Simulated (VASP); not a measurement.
Level of theory: r2SCAN meta-GGA, VASP's PBE PAW potentials (set 64) (plane waves; VASP).

VASP ran on this input.

### POSCAR
```
SnTe(100) slab
1.0
  4.5043447066   0.0000000000   0.0000000000
  0.0000000000   4.5043447066   0.0000000000
  0.0000000000   0.0000000000  27.8591308384
Sn Te
4 4
Direct
  0.0000000000   0.5000000000   0.3285090000
  0.5000000000   0.0000000000   0.4428360000
  0.0000000000   0.5000000000   0.5571640000
  0.5000000000   0.0000000000   0.6714910000
  0.0000000000   0.5000000000   0.4428360000
  0.5000000000   0.0000000000   0.3285090000
  0.0000000000   0.5000000000   0.6714910000
  0.5000000000   0.0000000000   0.5571640000
```

**INCAR**
```
SYSTEM = SnTe(100) slab
PREC = Normal; ENCUT = 400; LREAL = .False.
LASPH = .True.
EDIFF = 1E-5; NELM = 100; NELMIN = 4
ALGO = Normal; LMAXMIX = 4; LMIXTAU = .True.
ISMEAR = 0; SIGMA = 0.05
METAGGA = R2SCAN
IBRION = 2; NSW = 50; ISIF = 2
EDIFFG = -0.03
LWAVE = .True.; LCHARG = .False.
DIPOL = 0.5 0.5 0.5
LDIPOL = .True.; IDIPOL = 3
```

### KPOINTS
```
K-points
0
gamma
 5 5 1
0 0 0
```

POTCAR, in this order: Sn_d Te (PBE.64 set). Program: vasp_std.

Output of the run:

**OUTCAR**
```
 ion  position               nearest neighbor table
   1  0.000  0.500  0.329-   5 3.19   6 3.19   6 3.19   6 3.19   6 3.19
   2  0.500  0.000  0.443-   6 3.19   5 3.19   5 3.19   5 3.19   5 3.19   8 3.19
   3  0.000  0.500  0.557-   7 3.19   8 3.19   8 3.19   8 3.19   8 3.19   5 3.19
   4  0.500  0.000  0.671-   8 3.19   7 3.19   7 3.19   7 3.19   7 3.19
   5  0.000  0.500  0.443-   1 3.19   2 3.19   2 3.19   2 3.19   2 3.19   3 3.19
   6  0.500  0.000  0.329-   2 3.19   1 3.19   1 3.19   1 3.19   1 3.19
   7  0.000  0.500  0.671-   3 3.19   4 3.19   4 3.19   4 3.19   4 3.19
   8  0.500  0.000  0.557-   4 3.19   3 3.19   3 3.19   3 3.19   3 3.19   2 3.19
  LATTYP: Found a simple tetragonal cell.
 ALAT       =     4.5043447066
 C/A-ratio  =     6.1849464579
 Subroutine PRICEL returns:
 Original cell was already a primitive cell.
 Subroutine GETGRP returns: Found 16 space group operations
The static configuration has the point symmetry D_2d.
 The point group associated with its full space group is D_4h.
The dynamic configuration has the point symmetry D_2d.
 Subroutine INISYM returns: Found 16 space group operations
 Subroutine IBZKPT returns following result:
 Found      6 irreducible k-points:

 Following reciprocal coordinates:
            Coordinates               Weight
  0.000000  0.000000  0.000000      1.000000
  0.200000  0.000000  0.000000      4.000000
  0.400000  0.000000  0.000000      4.000000
  0.200000  0.200000  0.000000      4.000000
  0.400000  0.200000  0.000000      8.000000
  0.400000  0.400000  0.000000      4.000000
   k-points           NKPTS =      6   k-points in BZ     NKDIM =      6   number of bands    NBANDS=     48
   number of dos      NEDOS =    301   number of ions     NIONS =      8
   total plane-waves  NPLWV =  80640
   dimension x,y,z NGX =    24 NGY =   24 NGZ =  140
   dimension x,y,z NGXF=    48 NGYF=   48 NGZF=  280
   ions per type =               4   4
   PREC   = normal    normal or accurate (medium, high low for compatibility)
   ISTART =      0    job   : 0-new  1-cont  2-samecut
   ICHARG =      2    charge: 1-file 2-atom 10-const
   ISPIN  =      1    spin polarized calculation?
...
```

### OSZICAR
```
...
DAV:   9    -0.202276150343E+03    0.44442E-05   -0.11581E-05   448   0.240E-02
   6 F= -.20227615E+03 E0= -.20227615E+03  d E =-.286205E+00
       N       E                     dE             d eps       ncg     rms          rms(c)
DAV:   1    -0.202231958964E+03    0.44196E-01   -0.10658E+01   648   0.109E+01    0.874E-01
DAV:   2    -0.202284141436E+03   -0.52182E-01   -0.39726E-01   720   0.271E+00    0.287E-01
DAV:   3    -0.202289701164E+03   -0.55597E-02   -0.12060E-02   648   0.687E-01    0.211E-01
DAV:   4    -0.202289589237E+03    0.11193E-03   -0.16913E-03   640   0.291E-01    0.158E-01
DAV:   5    -0.202289916783E+03   -0.32755E-03   -0.11829E-03   672   0.253E-01    0.829E-02
DAV:   6    -0.202290516426E+03   -0.59964E-03   -0.52345E-04   688   0.183E-01    0.358E-02
DAV:   7    -0.202290223482E+03    0.29294E-03   -0.29608E-04   576   0.125E-01    0.280E-02
DAV:   8    -0.202290473967E+03   -0.25048E-03   -0.64643E-05   480   0.525E-02    0.149E-02
DAV:   9    -0.202290546087E+03   -0.72120E-04   -0.13227E-04   480   0.699E-02    0.619E-03
DAV:  10    -0.202290548639E+03   -0.25517E-05   -0.20175E-05   432   0.432E-02
   7 F= -.20229055E+03 E0= -.20229055E+03  d E =-.143983E-01
       N       E                     dE             d eps       ncg     rms          rms(c)
DAV:   1    -0.202281291783E+03    0.92543E-02   -0.21274E+00   648   0.555E+00    0.370E-01
DAV:   2    -0.202290716746E+03   -0.94250E-02   -0.71242E-02   768   0.143E+00    0.126E-01
DAV:   3    -0.202292168789E+03   -0.14520E-02   -0.31209E-03   632   0.377E-01    0.878E-02
DAV:   4    -0.202291973762E+03    0.19503E-03   -0.40834E-04   688   0.133E-01    0.687E-02
DAV:   5    -0.202292211773E+03   -0.23801E-03   -0.31345E-04   536   0.117E-01    0.353E-02
DAV:   6    -0.202292203290E+03    0.84830E-05   -0.12571E-04   528   0.779E-02    0.180E-02
DAV:   7    -0.202292253741E+03   -0.50451E-04   -0.64616E-05   504   0.611E-02    0.149E-02
DAV:   8    -0.202292253791E+03   -0.49804E-07   -0.23123E-05   416   0.322E-02
   8 F= -.20229225E+03 E0= -.20229225E+03  d E =-.161034E-01
       N       E                     dE             d eps       ncg     rms          rms(c)
DAV:   1    -0.202291666072E+03    0.58767E-03   -0.97390E-01   616   0.409E+00    0.223E-01
DAV:   2    -0.202295928401E+03   -0.42623E-02   -0.36664E-02   776   0.101E+00    0.880E-02
DAV:   3    -0.202296577814E+03   -0.64941E-03   -0.14884E-03   640   0.229E-01    0.719E-02
DAV:   4    -0.202296611408E+03   -0.33594E-04   -0.17492E-04   688   0.797E-02    0.513E-02
DAV:   5    -0.202296780364E+03   -0.16896E-03   -0.12463E-04   528   0.704E-02    0.330E-02
DAV:   6    -0.202296902623E+03   -0.12226E-03   -0.86263E-05   480   0.571E-02    0.107E-02
DAV:   7    -0.202296945463E+03   -0.42839E-04   -0.74686E-05   480   0.528E-02    0.434E-03
DAV:   8    -0.202296984933E+03   -0.39470E-04   -0.81474E-06   384   0.198E-02    0.256E-03
DAV:   9    -0.202296986959E+03   -0.20266E-05   -0.37623E-06   352   0.143E-02
   9 F= -.20229699E+03 E0= -.20229699E+03  d E =-.473317E-02
       N       E                     dE             d eps       ncg     rms          rms(c)
DAV:   1    -0.202293266647E+03    0.37183E-02   -0.14435E+00   616   0.498E+00    0.275E-01
DAV:   2    -0.202299648354E+03   -0.63817E-02   -0.54544E-02   800   0.123E+00    0.107E-01
DAV:   3    -0.202300552234E+03   -0.90388E-03   -0.21820E-03   648   0.279E-01    0.863E-02
DAV:   4    -0.202300534762E+03    0.17472E-04   -0.24085E-04   720   0.912E-02    0.626E-02
DAV:   5    -0.202300771321E+03   -0.23656E-03   -0.14231E-04   528   0.727E-02    0.421E-02
DAV:   6    -0.202300800258E+03   -0.28937E-04   -0.11501E-04   528   0.657E-02    0.153E-02
DAV:   7    -0.202300892243E+03   -0.91985E-04   -0.11958E-04   528   0.673E-02    0.612E-03
DAV:   8    -0.202300923769E+03   -0.31526E-04   -0.10431E-05   416   0.216E-02    0.310E-03
DAV:   9    -0.202300932533E+03   -0.87646E-05   -0.41953E-06   360   0.149E-02
  10 F= -.20230093E+03 E0= -.20230093E+03  d E =-.867874E-02
       N       E                     dE             d eps       ncg     rms          rms(c)
DAV:   1    -0.202272911561E+03    0.28012E-01   -0.57762E+00   616   0.100E+01    0.575E-01
DAV:   2    -0.202302707182E+03   -0.29796E-01   -0.22526E-01   792   0.248E+00    0.225E-01
DAV:   3    -0.202302210192E+03    0.49699E-03   -0.75146E-03   664   0.517E-01    0.180E-01
DAV:   4    -0.202301931857E+03    0.27833E-03   -0.88565E-04   744   0.173E-01    0.132E-01
DAV:   5    -0.202302440597E+03   -0.50874E-03   -0.53788E-04   592   0.148E-01    0.904E-02
DAV:   6    -0.202302252941E+03    0.18766E-03   -0.34011E-04   576   0.117E-01    0.342E-02
DAV:   7    -0.202302781836E+03   -0.52889E-03   -0.67397E-04   576   0.150E-01    0.129E-02
DAV:   8    -0.202302880443E+03   -0.98608E-04   -0.40028E-05   504   0.399E-02    0.588E-03
DAV:   9    -0.202302893272E+03   -0.12828E-04   -0.10016E-05   400   0.225E-02    0.436E-03
DAV:  10    -0.202302883183E+03    0.10089E-04   -0.56934E-06   360   0.167E-02    0.386E-03
DAV:  11    -0.202302894442E+03   -0.11259E-04   -0.20687E-06   336   0.103E-02    0.265E-03
DAV:  12    -0.202302905135E+03   -0.10694E-04   -0.14800E-06   336   0.941E-03    0.853E-04
DAV:  13    -0.202302915398E+03   -0.10262E-04   -0.11502E-06   336   0.763E-03    0.491E-04
DAV:  14    -0.202302912758E+03    0.26396E-05   -0.53182E-07   352   0.460E-03
  11 F= -.20230291E+03 E0= -.20230291E+03  d E =-.106590E-01
       N       E                     dE             d eps       ncg     rms          rms(c)
DAV:   1    -0.202301106669E+03    0.18087E-02   -0.37286E-01   616   0.253E+00    0.132E-01
DAV:   2    -0.202302822902E+03   -0.17162E-02   -0.13150E-02   784   0.595E-01    0.494E-02
DAV:   3    -0.202303088746E+03   -0.26584E-03   -0.43811E-04   728   0.130E-01    0.406E-02
DAV:   4    -0.202303083659E+03    0.50867E-05   -0.51331E-05   528   0.434E-02
  12 F= -.20230308E+03 E0= -.20230308E+03  d E =-.108299E-01
       N       E                     dE             d eps       ncg     rms          rms(c)
DAV:   1    -0.202279815358E+03    0.23273E-01   -0.44314E+00   640   0.820E+00    0.586E-01
DAV:   2    -0.202299678289E+03   -0.19863E-01   -0.16362E-01   784   0.206E+00    0.152E-01
DAV:   3    -0.202303585241E+03   -0.39070E-02   -0.59455E-03   712   0.504E-01    0.136E-01
DAV:   4    -0.202303493335E+03    0.91906E-04   -0.15430E-03   592   0.282E-01    0.817E-02
DAV:   5    -0.202304144181E+03   -0.65085E-03   -0.10941E-03   704   0.238E-01    0.395E-02
DAV:   6    -0.202304558687E+03   -0.41451E-03   -0.20526E-04   688   0.110E-01    0.139E-02
DAV:   7    -0.202304527232E+03    0.31455E-04   -0.52857E-05   616   0.753E-02    0.897E-03
DAV:   8    -0.202304558906E+03   -0.31674E-04   -0.47302E-06   392   0.148E-02    0.669E-03
DAV:   9    -0.202304577038E+03   -0.18132E-04   -0.42571E-06   376   0.226E-02    0.218E-03
DAV:  10    -0.202304624271E+03   -0.47232E-04   -0.43828E-06   344   0.233E-02    0.113E-03
DAV:  11    -0.202304607610E+03    0.16661E-04   -0.36439E-06   360   0.133E-02    0.101E-03
DAV:  12    -0.202304600971E+03    0.66391E-05   -0.36074E-06   360   0.125E-02
  13 F= -.20230460E+03 E0= -.20230460E+03  d E =-.151731E-02
       N       E                     dE             d eps       ncg     rms          rms(c)
DAV:   1    -0.202303554317E+03    0.10533E-02   -0.22280E-01   640   0.184E+00    0.120E-01
DAV:   2    -0.202304159777E+03   -0.60546E-03   -0.74792E-03   720   0.481E-01    0.324E-02
DAV:   3    -0.202304551484E+03   -0.39171E-03   -0.54708E-04   584   0.154E-01    0.271E-02
DAV:   4    -0.202304620643E+03   -0.69159E-04   -0.11889E-04   520   0.672E-02    0.185E-02
DAV:   5    -0.202304707967E+03   -0.87325E-04   -0.65204E-05   464   0.490E-02    0.821E-03
DAV:   6    -0.202304698597E+03    0.93705E-05   -0.20228E-05   424   0.388E-02
  14 F= -.20230470E+03 E0= -.20230470E+03  d E =-.161494E-02
```

**OUTCAR**
```
------------------------ aborting loop because EDIFF is reached ----------------------------------------
  FORCE on cell =-STRESS in cart. coord.  units (eV):
  Direction    XX          YY          ZZ          XY          YZ          ZX
  --------------------------------------------------------------------------------------
  Total        1.0462858      1.0462858     -0.1591099      0.0000000      0.0000000      0.0000000
  in kB        2.9657197      2.9657197     -0.4510003      0.0000000      0.0000000      0.0000000
  external PRESSURE =       1.8268130 kB  Pullay stress =       0.0000000 kB
  volume of cell :      565.24
      direct lattice vectors                 reciprocal lattice vectors
     4.504344707  0.000000000  0.000000000     0.222007876  0.000000000  0.000000000
     0.000000000  4.504344707  0.000000000     0.000000000  0.222007876  0.000000000
     0.000000000  0.000000000 27.859130838     0.000000000  0.000000000  0.035894874
 POSITION                                       TOTAL-FORCE (eV/Angst)
 -----------------------------------------------------------------------------------
      0.00000      2.25217      9.32553        -0.000000      0.000000      0.014595
      2.25217      0.00000     12.11658        -0.000000      0.000000     -0.025068
      0.00000      2.25217     15.74255         0.000000      0.000000      0.025068
      2.25217      0.00000     18.53360         0.000000      0.000000     -0.014595
      0.00000      2.25217     12.27208         0.000000      0.000000      0.004650
      2.25217      0.00000      9.14313        -0.000000     -0.000000      0.025766
      0.00000      2.25217     18.71600         0.000000      0.000000     -0.025766
      2.25217      0.00000     15.58705         0.000000      0.000000     -0.004650
 -----------------------------------------------------------------------------------
    total drift:                                0.000000      0.000000      0.000000
  FREE ENERGIE OF THE ION-ELECTRON SYSTEM (eV)
  ---------------------------------------------------
  free  energy   TOTEN  =      -202.3046985970 eV

  energy  without entropy=     -202.3046985970  energy(sigma->0) =     -202.30469860

 reached required accuracy - stopping structural energy minimisation
```
(Selected blocks of OUTCAR.)

File CONTCAR:
```
SnTe(100) slab
   1.00000000000000
     4.5043447066000004    0.0000000000000000    0.0000000000000000
     0.0000000000000000    4.5043447066000004    0.0000000000000000
     0.0000000000000000    0.0000000000000000   27.8591308383999987
  Sn              Te
     4     4
Direct
     0.0000000000000000    0.5000000000000000    0.3347386614048230
     0.5000000000000000    0.0000000000000000    0.4349230693452822
     0.0000000000000000    0.5000000000000000    0.5650769306547176
     0.5000000000000000    0.0000000000000000    0.6652613385951771
     0.0000000000000000    0.5000000000000000    0.4405048065491841
     0.5000000000000000    0.0000000000000000    0.3281914320846127
     0.0000000000000000    0.5000000000000000    0.6718085679153873
     0.5000000000000000    0.0000000000000000    0.5594951934508161
```

**OUTCAR**
```
 val. band max:        0.5502808989   @ k =   0.4000   0.0000   0.0000

 cond. band min:       1.3967642556   @ k =   0.4000   0.0000   0.0000


 Fermi energy:         0.7854306669

 k-point     1 :       0.0000    0.0000    0.0000
  band No.  band energies     occupation
      1     -21.8286      2.00000
      2     -21.8274      2.00000
      3     -21.8195      2.00000
      4     -21.8189      2.00000
      5     -21.8146      2.00000
      6     -21.8141      2.00000
      7     -21.8087      2.00000
      8     -21.8067      2.00000
      9     -21.8058      2.00000
     10     -21.8058      2.00000
     11     -21.8023      2.00000
     12     -21.8023      2.00000
     13     -21.7969      2.00000
     14     -21.7969      2.00000
     15     -21.7960      2.00000
     16     -21.7960      2.00000
     17     -21.7868      2.00000
     18     -21.7868      2.00000
     19     -21.7857      2.00000
     20     -21.7857      2.00000
     21     -12.2946      2.00000
     22     -12.0646      2.00000
     23     -11.1303      2.00000
     24     -10.8774      2.00000
     25      -5.9766      2.00000
     26      -5.9133      2.00000
     27      -5.1211      2.00000
     28      -4.8029      2.00000
     29      -3.5518      2.00000
     30      -2.9597      2.00000
     31      -2.9597      2.00000
     32      -2.7155      2.00000
     33      -2.7155      2.00000
     34      -2.5224      2.00000
     35      -1.8271      2.00000
     36      -1.8271      2.00000
     37      -1.5640      2.00000
     38      -1.5640      2.00000
     39      -0.8467      2.00000
     40      -0.5421      2.00000
     41       1.9105      0.00000
     42       2.6897      0.00000
     43       3.4809      0.00000
     44       3.8067      0.00000
     45       4.3439      0.00000
     46       4.3439      0.00000
     47       4.4343      0.00000
     48       4.6903      0.00000

 k-point     2 :       0.2000    0.0000    0.0000
  band No.  band energies     occupation
...
```

Unless said otherwise, spin-orbit coupling is left out, though it shifts the bands of the heavy elements here.

The cell is a thin slab with vacuum, built from SnTe (rock salt, which distorts at low temperature): (100) face. The symmetry of the start keeps the in-plane forces at zero, so the atoms relax only along the surface normal, and an in-plane polar distortion, which could lower the energy and change the gap, can't appear. The band edges printed are those on the 5×5 mesh only. It skips the zone-edge points (0.5, 0, 0) and (0, 0.5, 0), onto which the bulk's L points with its smallest gap project, so the slab's true gap can be smaller.
